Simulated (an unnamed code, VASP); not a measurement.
# TiTlBr3: VASP beside the unnamed code, part 2 of 2

Wanted: the spread between two codes on one cell, functional and k mesh. The cell is generated by rule, not measured, and may not be a known phase. The cell is taken from a series of runs on this material, whose earlier steps may have relaxed, scaled, displaced or heated it; both programs get it as it stands.

VASP 6.6.1 and the unnamed code.

So far: The starting structure; VASP: relaxation of cell and atoms, LDA.

The structure was built from a prototype and need not be the compound's stable phase.

## Step 3: unnamed code: relaxation of cell and atoms, LDA

Level of this step: the unnamed code beside VASP: Kohn-Sham DFT, plane waves, LDA (unnamed code).

The unnamed code runs on its default PAW (the set named soft_2) files.

The same cell, functional (in two slightly different forms), mesh and smearing now go to the unnamed code, which takes its cutoff from its data sets.

The input, input.yaml:

```yaml
crystal:
  lattice:
    - [5.4648, 0.0, 0.0]
    - [0.0, 5.4648, 0.0]
    - [0.0, 0.0, 5.4648]
  atoms:
    - { symbol: Tl, position: [0.0, 0.0, 0.0] }
    - { symbol: Ti, position: [0.5, 0.5, 0.5] }
    - { symbol: Br, position: [0.5, 0.5, 0.0] }
    - { symbol: Br, position: [0.5, 0.0, 0.5] }
    - { symbol: Br, position: [0.0, 0.5, 0.5] }
kpoints:
  mp_grid: { grid: [4, 4, 4] }
hamiltonian:
  xc: lda
scf:
  occupations: { method: fermi_dirac, width: 0.02 }
relax:
  f_tol: 0.01
  max_steps: 80
  cell: {}
output:
  write_density: true
  write_potential: true
  elf: true
  volumetric_format: npy
```

Started as:

```bash
$ dft run input.yaml --threads 4 --pin off --max-ram 9216MiB --backend cpu --events-out ev --progress --plain --runs-dir out
```

Numbers of over 12 decimals in the logs are rounded to 6 here.

The program printed:

```text
Engine: dft, aarch64-unknown-linux-gnu
Pseudopotentials: kind: paw
Pseudopotential: Tl, paw, valence charge 13, recommended cutoff 420 eV (normal), Tl.paw
Pseudopotential: Ti, paw, valence charge 12, recommended cutoff 420 eV (normal), Ti.paw
Pseudopotential: Br, paw, valence charge 7, recommended cutoff 420 eV (normal), Br.paw
Functional definition: SPW92
  exchange = slater_x
  correlation = pw_c
Crystal: 5 atoms, lattice volume = 163.201 Å³
Basis set: ecut = 420 eV, 3191 PW (Γ)
Bands: 28, of which v1, the nominal top of the filled ones, is band 23 counted from 1 (22 counted from 0)
Symmetry: 48 space group operations
Space group: Pm-3m (ITA 221), of the structure as read, at distance tolerance 5.5e-5 Å
k-points: 10 of 64
Non-local potential: Tl, projectors of the file, l = 0: 2, l = 1: 2, l = 2: 2, l = 3: 1
Non-local potential: Ti, projectors of the file, l = 0: 3, l = 1: 2, l = 2: 3, l = 3: 1
Non-local potential: Br, projectors of the file, l = 0: 2, l = 1: 2, l = 2: 2
PAW form: soft (Blöchl's): semilocal exchange-correlation on the pseudo side does not see the compensation charge
PAW frozen core: Tl, regenerated for the run's functional, and the local potential with it (the file was generated under x = pbe(κ = 0.804, μ = 0.219515), c = pbe(β = 0.066725))
PAW frozen core: Ti, regenerated for the run's functional, and the local potential with it (the file was generated under x = pbe(κ = 0.804, μ = 0.219515), c = pbe(β = 0.066725))
PAW frozen core: Br, regenerated for the run's functional, and the local potential with it (the file was generated under x = pbe(κ = 0.804, μ = 0.219515), c = pbe(β = 0.066725))
PAW one-centre angular grid: Tl, 590 points (default); XC on 64 Gauss nodes
PAW one-centre angular grid: Ti, 590 points (default); XC on 64 Gauss nodes
PAW one-centre angular grid: Br, 110 points (default); XC on 64 Gauss nodes
Initial density: superposition of atomic densities (neutral atoms: chi_scale 0, normalization atom), corrected by the library's trained network
Initial wavefunctions: pseudopotential atomic-orbital guess
Functional: x = slater, c = lda
SCF iter   1: F=—  HF=-21681.560978 eV  |F-HF|=—  |Δ(HF+E_count)|=         —  Δρ=4.52e-3  dr2=5.16e-2  ethr=1.77e-3  ⟨swp⟩=8.1  Hψ=1408  notcnv=0
preconditioner: auto → LDOS  [insulator: Δε(μ)=0.063 eV  Ē_g=8.882 eV  σ=0.020 eV  W_gap=0.62  n_scr=26 (ndim 8)  ℏωp=17.9 eV  f_vac=0.027  D(μ)=8.62/eV (n_scr^D=80)  ε∞_Penn≈5.1  β→1.0]
SCF iter   2: F=—  HF=-21681.554049 eV  |F-HF|=—  |Δ(HF+E_count)|=   6.93e-3  Δρ=2.84e-3  dr2=1.77e-2  ethr=1.12e-4  ⟨swp⟩=2.8  Hψ=589  notcnv=0
SCF iter   3: F=—  HF=-21681.551340 eV  |F-HF|=—  |Δ(HF+E_count)|=   2.71e-3  Δρ=1.58e-3  dr2=7.31e-3  ethr=3.86e-5  ⟨swp⟩=2.5  Hψ=496  notcnv=0
SCF iter   4: F=—  HF=-21681.550123 eV  |F-HF|=—  |Δ(HF+E_count)|=   1.22e-3  Δρ=8.26e-4  dr2=2.12e-3  ethr=1.59e-5  ⟨swp⟩=2.0  Hψ=479  notcnv=0
SCF iter   5: F=—  HF=-21681.549826 eV  |F-HF|=—  |Δ(HF+E_count)|=   2.97e-4  Δρ=4.45e-4  dr2=4.71e-4  ethr=4.60e-6  ⟨swp⟩=1.8  Hψ=293  notcnv=0
SCF iter   6: F=—  HF=-21681.549752 eV  |F-HF|=—  |Δ(HF+E_count)|=   7.38e-5  Δρ=8.11e-5  dr2=1.01e-5  ethr=1.02e-6  ⟨swp⟩=2.2  Hψ=413  notcnv=0
SCF iter   7: F=—  HF=-21681.549755 eV  |F-HF|=—  |Δ(HF+E_count)|=   2.42e-6  Δρ=1.34e-5  dr2=3.93e-7  ethr=2.19e-8  ⟨swp⟩=2.1  Hψ=473  notcnv=0
SCF iter   8: F=-21681.549755 eV  HF=-21681.549755 eV  |F-HF|=1.12e-8  |Δ(HF+E_count)|=   5.68e-9  Δρ=3.52e-6  dr2=1.79e-8  ethr=2.17e-10  ⟨swp⟩=9.2  Hψ=1949  notcnv=0
SCF 1 converged in 8 iterations: F = -21681.549755 eV  dr2 = 1.79e-8
  greatest PAW one-centre occupation: 0.999 electrons in one spin orbital (limit 2), on the Ti atom at site 1 (counted from 0), in its partial waves of l = 0
relax step   1: F+E_penalty+E_count = -21681.54975461 eV  Δ(F+E_penalty+E_count) = +0.000e0 eV  max|allowed force component| = 8.889e-29 eV/Å  Δτ_max = 0.0000 Å  P = -6.371 GPa  Ω = 163.201 Å³  (8 SCF iters, dr2 threshold 1.00e-7 eV, accepted)
[...]
relax step   4: F+E_penalty+E_count = -21682.41259105 eV  Δ(F+E_penalty+E_count) = -6.223e-2 eV  max|allowed force component| = 3.382e-29 eV/Å  Δτ_max = 0.0000 Å  P = -0.446 GPa  Ω = 130.195 Å³  energy of the carried Pulay correction = +5.540e-3 eV  (9 SCF iters, dr2 threshold 5.00e-7 eV, accepted)
[...]
relax step   5: F+E_penalty+E_count = -21682.41454183 eV  Δ(F+E_penalty+E_count) = -1.951e-3 eV  max|allowed force component| = 6.626e-30 eV/Å  Δτ_max = 0.0000 Å  P = -0.017 GPa  Ω = 129.010 Å³  energy of the carried Pulay correction = +5.763e-3 eV  (6 SCF iters, dr2 threshold 4.98e-7 eV, accepted)
[...]
relax step   6: F+E_penalty+E_count = -21682.40953598 eV  Δ(F+E_penalty+E_count) = +5.006e-3 eV  max|allowed force component| = 8.112e-30 eV/Å  Δτ_max = 0.0000 Å  P = -0.031 GPa  Ω = 129.010 Å³  stress off target by 3.06e-2 GPa  SCF on the basis re-selected at this cell (its energy is not comparable with the rows above)  (6 SCF iters)
basis re-selected at this cell: Δ(F+E_penalty+E_count) = +5.006e-3 eV, ΔP = -0.014 GPa vs the last step (what re-selecting the basis moved, of the pressure what is left beyond the Pulay correction that the steps carried, after the strain that the cell walked since its last selection, with what the two solves' SCF thresholds leave and, on support functions, any second-order correction that the steps lacked; it is no measure of the basis error at this ecutwfc). The dense FFT grid was sized anew with the basis: this SCF ran on 36×36×36 points, the steps before it on 40×40×40, so part of this shift can come from that change (see relax.cell in the input reference). [rest of the remark cut]
SCF converged after 6 iterations
Free energy (F): -21682.409536 eV
Harris-Foulkes:  -21682.409536 eV  (|F-HF|=0.00e0)
Internal energy: -21682.395590 eV  (E = F + TS)
E sigma→0 (E₀):  -21682.402563 eV
Entropy (-TS):   -0.013946 eV (-2.789 meV/atom)
Fermi energy:    8.342826 eV
--- Per-component energies (eV) ---
  E_band       = -263.751015
  E_kinetic    = 1010.219745
  E_local      = -2844.593056  (includes V_loc(G=0)·N_el)
  E_nonlocal   = 552.740751
  E_hartree    = 1040.280793
  E_xc         = -1110.958778
  E_vxc        = -581.194832  (∫ρ·V_xc dr)
  E_paw        = -17348.554383  (= ΣΔE_a)
  E_vpaw       = -481.485346  (= ΣTr[D̂ρ^β])
  E_aug_tail   = 0.000116  (compensation charges beyond the density's cutoff)
  E_ewald      = -2982.334701
  E_core_change = 0.803923  (= ΣΔE_core)
  E_smearing   = -0.013946  (= −TS)
  E_closure    = -0.000000  (closes the sum)
  Σ components = -21682.409536   (vs F -21682.409536, Δ=0.00e0)
--- Forces (eV/Å), atoms counted from 1 ---
  atom   1  Tl     0.00000000     0.00000000     0.00000000
  atom   2  Ti    -0.00000000     0.00000000     0.00000000
  atom   3  Br    -0.00000000     0.00000000    -0.00000000
  atom   4  Br     0.00000000    -0.00000000    -0.00000000
  atom   5  Br     0.00000000     0.00000000     0.00000000
  max |Σ_I F_I| component: 1.20e-29 eV/Å
--- Stress (GPa, compression-positive) ---
       -0.030597      -0.000000      -0.000000
       -0.000000      -0.030597       0.000000
       -0.000000       0.000000      -0.030597
  P = ⅓ Tr σ = -0.0306 GPa (-0.306 kbar)
--- Band table (eV; the first three rows and the last of 10) ---
  k-point 0: bands = [... 19 lower, 4.6655, 4.6655, 4.6655, 7.6307, 7.6307, 7.6307, 8.7309, 8.7309, ... 1 higher]
  k-point 1: bands = [... 19 lower, 4.4350, 4.5854, 4.5854, 7.6470, 8.2863, 8.2863, 8.7330, 9.2582, ... 1 higher]
  k-point 2: bands = [... 19 lower, 4.6314, 4.6314, 4.8303, 7.6635, 8.4834, 8.7349, 8.8830, 8.8830, ... 1 higher]
  k-point 9: bands = [... 19 lower, 5.3019, 5.3019, 5.3019, 9.0464, 9.0464, 9.0464, 11.5550, 11.5550, ... 1 higher]
--- Relaxed structure (5 steps of the walk, 5 accepted, 1 SCFs on fresh bases) ---
  F+E_penalty+E_count = -21682.40953598 eV   max|allowed force component| = 8.112e-30 eV/Å   (the final SCF, on the basis selected at the relaxed cell)
  cell:  # Å, volume = 129.0096 Å³
    - [5.052899, 0, 0]
    - [0, 5.052899, 0.0]
    - [0, 0.0, 5.052899]
  atoms:
    - { symbol: Tl, position: [0, 0, 0] }
    - { symbol: Ti, position: [0.5, 0.5, 0.5] }
    - { symbol: Br, position: [0.5, 0.5, 0] }
    - { symbol: Br, position: [0.5, 0, 0.5] }
    - { symbol: Br, position: [0, 0.5, 0.5] }
```

The job ended after 5 s (4 threads of Arm Neoverse V2, shared host; peak memory 0.47 GiB).

## Step 4: Side by side

Known differences besides the potentials themselves: the two LDA forms differ slightly; the cutoff is 420 eV in the unnamed code and 600 eV in VASP; VASP's log shows a relativistic correction to its local exchange, the unnamed code's none; the unnamed code adds a Pulay correction to the stress that steers its cell, VASP none. Total energies have different zeros and are not compared.

Both answers:

| quantity | unnamed code | VASP | difference |
| --- | --- | --- | --- |
| volume (Å³) | 129.01 | 129.28 | -0.21 % |
| edge a after relaxation, in the typed setting (Å) | 5.053 | 5.056 | -0.07 % |

## Step 5: Results

```json
{
 "difference in volume (relaxation of cell and atoms, LDA)": "-0.21 %"
}
```

What this shows: The difference in volume is -0.21 % (relaxation of cell and atoms, LDA), within the 1.2 % picked in this series as the mark of a large difference, as far as the stopping tolerances let one tell. How closely two codes agree says nothing of how well the functional describes the real material.

[Lines on the potential files, build, host, timing and source positions are cut from VASP's logs without a mark.]

[Logs are printed without paths, hosts, clocks, repeated set-up lines and the standing remarks that a program may print on its own settings, such as how far it seeks lower states.]

[Hosts, paths, dates, database ids (printed as entryN), source tags and the programs' standing remarks are cut or masked in the printed files.]

[VASP runs that did not converge can be left out without a line of their own.]
